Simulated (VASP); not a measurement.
VASP runs on Zr2Cd (space group P1, atoms displaced at random) share one base input (LDA (Ceperley-Alder, Perdew-Zunger), plane waves, VASP's LDA PAW potentials (set 64)) and change the settings named in each case.

File POSCAR:
```
Zr2Cd
13.999680
  0.0000000000   0.1563135729   0.5000000000
  0.1558835631   0.0000000000   0.5000000000
  0.1558835631   0.1563135729   0.0000000000
Zr Cd
2 1
Cartesian
  0.1561515269   0.1563599980   0.1676110000
  0.1552333727   0.1566610580   0.8316080000
  0.1562657895   0.1559196627   0.5007810000
```

### KPOINTS
```
Automatic mesh
0
Gamma
5 5 5
0 0 0
```

### INCAR
```
SYSTEM = Zr2Cd
PREC = Accurate
ENCUT = 300
EDIFF = 1E-6
NELM = 100
ALGO = Normal
LREAL = .FALSE.
LASPH = .TRUE.
ISMEAR = 0
SIGMA = 0.136
LMAXMIX = 4
LWAVE = .FALSE.
LCHARG = .FALSE.
ISIF = 2
```

POTCAR, in this order: Zr_sv Cd (LDA.64 set). Program: vasp_std.

```
change                                                                                                                          E(σ→0) (eV/atom)  pressure (GPa)  largest force (eV/Å)    −TS (eV)
------------------------------------------------------------------------------------------------------------------------------  ----------------  --------------  --------------------  ----------
base run                                                                                                                                 -6.8317           -7.27                 0.075     -0.0214
GGA = PS, POTCAR Zr_sv Cd (PBE.64 set)                                                                                                   -6.5892           -4.39                 0.081     -0.0232
GGA_COMPAT = .FALSE., LNONCOLLINEAR = .TRUE., LSORBIT = .TRUE., MAGMOM = 0.0 0.0 0.0 0.0 0.0 0.0 0.0 0.0 0.0, program vasp_ncl        (withheld)      (withheld)            (withheld)  (withheld)
KPOINTS 2×2×2 Γ-centred mesh                                                                                                          (withheld)      (withheld)            (withheld)  (withheld)
```

**Question.** Complete the blanks.

**Answer.** 
- KPOINTS 2×2×2 Γ-centred mesh, E(σ→0) (eV/atom): -7.2023
- KPOINTS 2×2×2 Γ-centred mesh, pressure (GPa): -13.35
- KPOINTS 2×2×2 Γ-centred mesh, largest force (eV/Å): 0.920
- KPOINTS 2×2×2 Γ-centred mesh, −TS (eV): -0.0568
- GGA_COMPAT = .FALSE., LNONCOLLINEAR = .TRUE., LSORBIT = .TRUE., MAGMOM = 0.0 0.0 0.0 0.0 0.0 0.0 0.0 0.0 0.0, program vasp_ncl, E(σ→0) (eV/atom): -6.8920
- GGA_COMPAT = .FALSE., LNONCOLLINEAR = .TRUE., LSORBIT = .TRUE., MAGMOM = 0.0 0.0 0.0 0.0 0.0 0.0 0.0 0.0 0.0, program vasp_ncl, pressure (GPa): -7.33
- GGA_COMPAT = .FALSE., LNONCOLLINEAR = .TRUE., LSORBIT = .TRUE., MAGMOM = 0.0 0.0 0.0 0.0 0.0 0.0 0.0 0.0 0.0, program vasp_ncl, largest force (eV/Å): 0.075
- GGA_COMPAT = .FALSE., LNONCOLLINEAR = .TRUE., LSORBIT = .TRUE., MAGMOM = 0.0 0.0 0.0 0.0 0.0 0.0 0.0 0.0 0.0, program vasp_ncl, −TS (eV): -0.0214

Energies of different potentials or functionals have different zeros.

The structure comes from a computed database's Zr2Cd entry; how it stands against other phases isn't given here. The cell was not relaxed at this level, its atoms were moved at random.
